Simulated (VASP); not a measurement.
# Cl in VASP: notebook

The runs below take Cl through single point, relaxation of the atoms, molecular dynamics, with PBE+D3(BJ).

All numbers are computed with VASP 6.6.1; they aren't measurements. Logs are shortened: lines on timing, memory, paths and dates and some standing lists are left out, and cuts for length are marked.

### Step 1. The cell of the first run

The cell holds a disordered packing, 16 atoms: a = 8.434 Å, b = 8.434 Å, c = 8.434 Å, α = 90.00°, β = 90.00°, γ = 90.00°.

### Step 2. Single point, PBE+D3(BJ)

INCAR

```
ALGO = Normal
EDIFF = 1E-7
ENCUT = 520
GGA = PE
ISIF = 2
ISMEAR = -1
IVDW = 12
LASPH = True
LCHARG = False
LREAL = Auto
LWAVE = False
NBANDS = 70
NELM = 60
PREC = Accurate
SIGMA = 0.02
```

KPOINTS

```
k-points
0
Gamma
  1 1 1
```

POSCAR

```
Cl
1.0
    8.4343270000      0.0000000000      0.0000000000
    0.0000000000      8.4343270000      0.0000000000
    0.0000000000      0.0000000000      8.4343270000
Cl
16
Direct
    0.4085210355      0.0225862716      0.6629574594
    0.3916376493      0.2575190647      0.6731183176
    1.0288787712      0.9683167371      0.6695258555
    0.7820540987      1.0039330939      0.6839905543
    0.7593018388      0.4616017378      0.9547175489
    0.7925587898      0.4406872060      0.7093749152
    0.7599420796      0.0571592731      0.2691619616
    0.7944320869      0.0038058757      0.0229775298
    0.2551478025      0.6497376732      0.4552230427
    0.1484765767      0.6246378638      0.2328342261
    0.7148288180      0.4430703244      0.3168361862
    0.7017631638      0.6827337854      0.3288466288
    0.2916178137      0.6717429855      0.9551680887
    0.3985498784      0.6862432533      0.7320441809
    0.3156031299      0.1871992869      0.0869423251
    0.3387703607      0.2162235351      0.3354150248
```

Potentials or basis: VASP PAW PBE potentials, release 64 (Cl).

Command:

```console
$ cat potpaw_PBE.64/Cl/POTCAR > POTCAR
$ mpirun -np 1 vasp_gam > vasp.out
```

OUTCAR:

```text
EDIFF = 1E-7
   ENCUT = 520
   GGA = PE
   ISIF = 2
   ISMEAR = -1
   IVDW = 12
   LASPH = True
   LREAL = Auto
   NELM = 60
   PREC = Accurate
 IVDW          = 12

 ion  position               nearest neighbor table
   1  0.409  0.023  0.663-   2 1.99
   2  0.392  0.258  0.673-   1 1.99
   3  0.029  0.968  0.670-   4 2.11
   4  0.782  0.004  0.684-   3 2.11
   5  0.759  0.462  0.955-   6 2.10
   6  0.793  0.441  0.709-   5 2.10
   7  0.760  0.057  0.269-   8 2.14
   8  0.794  0.004  0.023-   7 2.14
   9  0.255  0.650  0.455-  10 2.09  14 2.65
  10  0.148  0.625  0.233-   9 2.09  13 2.66
  11  0.715  0.443  0.317-  12 2.03
  12  0.702  0.683  0.329-  11 2.03
  13  0.292  0.672  0.955-  14 2.09  10 2.66
  14  0.399  0.686  0.732-  13 2.09   9 2.65
  15  0.316  0.187  0.087-  16 2.12
  16  0.339  0.216  0.335-  15 2.12

  LATTYP: Found a simple cubic cell.
 ALAT       =     8.4343270000

  Lattice vectors:

 A1 = (   8.4343270000,   0.0000000000,   0.0000000000)
 A2 = (   0.0000000000,   8.4343270000,   0.0000000000)
 A3 = (   0.0000000000,   0.0000000000,   8.4343270000)

Analysis of symmetry for initial positions (statically):
=====================================================================
 Subroutine PRICEL returns:
 Original cell was already a primitive cell.

 Routine SETGRP: Setting up the symmetry group for a
 simple cubic supercell.

 Subroutine GETGRP returns: Found  1 space group operations
 (whereof  1 operations were pure point group operations)
 out of a pool of 48 trial point group operations.

The static configuration has the point symmetry C_1 .

Analysis of symmetry for dynamics (positions and initial velocities):
=====================================================================
 Subroutine PRICEL returns:
 Original cell was already a primitive cell.

 Routine SETGRP: Setting up the symmetry group for a
 simple cubic supercell.

 Subroutine GETGRP returns: Found  1 space group operations
 (whereof  1 operations were pure point group operations)
 out of a pool of 48 trial point group operations.

The dynamic configuration has the point symmetry C_1 .

 Subroutine INISYM returns: Found  1 space group operations
 (whereof  1 operations are pure point group operations),
 and found     1 'primitive' translations

[... 100 lines left out ...]
   EDIFFG = 0.1E-05   stopping-criterion for IOM
   NSW    =      0    number of steps for IOM
   IBRION =     -1    ionic relax: 0-MD 1-quasi-New 2-CG
   NFREE  =      0    steps in history (QN), initial steepest desc. (CG)
   ISIF   =      2    stress and relaxation
   ISYM   =      2    0-nonsym 1-usesym 2-fastsym
   POTIM  = 0.5000    time-step for ionic-motion
   TEBEG  =    0.0;   TEEND  =   0.0 temperature during run
   PSTRESS=    0.0 pullay stress
   NELECT =     112.0000    total number of electrons
   NUPDOWN=      -1.0000    fix difference up-down
   EMIN   =  10.00;   EMAX   =-10.00  energy-range for DOS
   EFERMI =   0.00;   METHOD = LEGACY
   ISMEAR =    -1;   SIGMA  =   0.02  broadening in eV -4-tet -1-fermi 0-gaus
   EFERMI_NEDOS =   21; number of points for ismear=-14 and -15
   IALGO  =     38    algorithm
   IMIX   =      4    mixing-type and parameters
     AMIX     =   0.40;   BMIX     =  1.00
     AMIX_MAG =   1.60;   BMIX_MAG =  1.00
  volume/ion in A,a.u.               =      37.50       253.06
  Fermi-wavevector in a.u.,A,eV,Ry     =   0.935615  1.768056 11.910200  0.875375
  Thomas-Fermi vector in A             =   2.062540
   LORBIT       =      0    0 simple, 1 ext, 2 COOP (PROOUT), +10 PAW based schemes
   GGA     = PE    functional components
   LHFCALC =     F    Hartree Fock is set to
   AEXX    =    0.0000 exact exchange contribution
   IVDW    =    12    specifies the selected vdW correction
   LEPSILON=     F    determine dielectric tensor
   LRPA    =     F    only Hartree local field effects (RPA)
 non-spin polarized calculation
  energy-cutoff  :      520.00
  volume of cell :      600.00
 maximum number of plane-waves:      8068
 NGX is ok and might be reduce to    64
   NGX = 31   NGY = 31   NGZ = 31

 number of electron     111.9999995 magnetization

 Free energy of the ion-electron system (eV)
  ---------------------------------------------------
  ext. energy  EPLUGINS =         0.00000000
  ---------------------------------------------------
  free energy    TOTEN  =       -29.93857374 eV

  energy without entropy =      -29.93857374  energy(sigma->0) =      -29.93857374

 E-fermi :  -1.5439     XC(G=0):  -6.5695

 val. band max:       -2.0517737103   @ k =   0.0000   0.0000   0.0000
 cond. band min:      -0.6546379350   @ k =   0.0000   0.0000   0.0000
 fundamental gap:      1.3971357754
 Fermi energy:        -1.5439167879

 k-point     1 :       0.0000    0.0000    0.0000
  band No.  band energies     occupation
      1     -19.3711      2.00000
      2     -18.6566      2.00000
      3     -18.4442      2.00000
      4     -18.1973      2.00000
      5     -18.1355      2.00000
      6     -17.5868      2.00000
[... 60 lines left out ...]
     67       5.6323      0.00000
     68       5.9214      0.00000
 [bands above 68 left out]

------------------------ aborting loop because EDIFF is reached ----------------------------------------

 Edisp (eV)   -1.73701

 E8    (eV) :    -0.5636

  FORCE on cell =-STRESS in cart. coord.  units (eV):
  Direction    XX          YY          ZZ          XY          YZ          ZX
  --------------------------------------------------------------------------------------
  -------------------------------------------------------------------------------------
  Total      -5.44225    -1.72112   -15.11448    -0.08930    -0.91377     0.12031
  in kB     -14.53241    -4.59590   -40.36012    -0.23845    -2.44004     0.32126
  external pressure =      -19.83 kB  Pullay stress =        0.00 kB

 VOLUME and BASIS-vectors are now :
 -----------------------------------------------------------------------------
  energy-cutoff  :      520.00
  volume of cell :      600.00
      direct lattice vectors                 reciprocal lattice vectors
     8.434327000  0.000000000  0.000000000     0.118563105  0.000000000  0.000000000
     0.000000000  8.434327000  0.000000000     0.000000000  0.118563105  0.000000000
     0.000000000  0.000000000  8.434327000     0.000000000  0.000000000  0.118563105

 POSITION                                       TOTAL-FORCE (eV/Angst)
 -----------------------------------------------------------------------------------
      3.44560      0.19050      5.59160        -0.000678     -0.971033      0.442742
      3.30320      2.17200      5.67730        -0.204121      0.854197      0.053571
      0.24357      8.16710      5.64700        -0.595611      0.288601     -0.038083
      6.59610      0.03317      5.76900         0.729892     -0.231526     -0.189249
      6.40420      3.89330      8.05240         0.080112     -0.200065     -0.701508
      6.68470      3.71690      5.98310        -0.231073      0.172215      0.667860
[... 8 lines left out ...]
      2.66190      1.57890      0.73330         0.213401      0.200548      1.062170
      2.85730      1.82370      2.82900        -0.126398      0.044475     -1.295628
 -----------------------------------------------------------------------------------
    total drift:                                0.002169     -0.000252     -0.000038

  FREE ENERGIE OF THE ION-ELECTRON SYSTEM (eV)
  ---------------------------------------------------
  free  energy   TOTEN  =       -31.6755856954 eV

  energy  without entropy=      -31.6755856953  energy(sigma->0) =      -31.67558570
```

stdout:

```text
POSCAR found type information on POSCAR Cl
 POSCAR found :  1 types and      16 ions
 scaLAPACK will be used
 LDA part: xc-table for (Slater+PW92), standard interpolation
 POSCAR, INCAR and KPOINTS ok, starting setup
 FFT: planning ... GRIDC
 FFT: planning ... GRID_SOFT
 FFT: planning ... GRID
 WAVECAR not read
 entering main loop
```

Wall time 88 s (1 thread of Oxide Virtual Turin-like, shared host); peak memory 0.46 GiB.

Results:

```yaml
Free_energy: -31.6756 eV
Pressure: -2.0 GPa
Largest_force: 1.303 eV/Å
Dispersion_energy_per_atom: -0.109 eV
```

Forces on the atoms (eV/Å):
```
Cl  -0.001 -0.971  0.443
Cl  -0.204  0.854  0.054
Cl  -0.596  0.289 -0.038
Cl   0.730 -0.232 -0.189
Cl   0.080 -0.200 -0.702
Cl  -0.231  0.172  0.668
Cl   0.142 -0.523 -0.687
Cl  -0.416  0.473  0.978
Cl  -0.519 -0.116 -0.523
Cl   0.050  0.054  0.302
Cl   0.278 -0.202 -0.100
Cl   0.104  0.343  0.008
Cl   0.271  0.038  0.021
Cl   0.224 -0.225  0.000
Cl   0.213  0.201  1.062
Cl  -0.126  0.044 -1.296
```

Caveat: the k points lie up to 0.74 Å⁻¹ apart; the atoms stand as in a frame of molecular dynamics.

(Continued in part 2 of 2.)
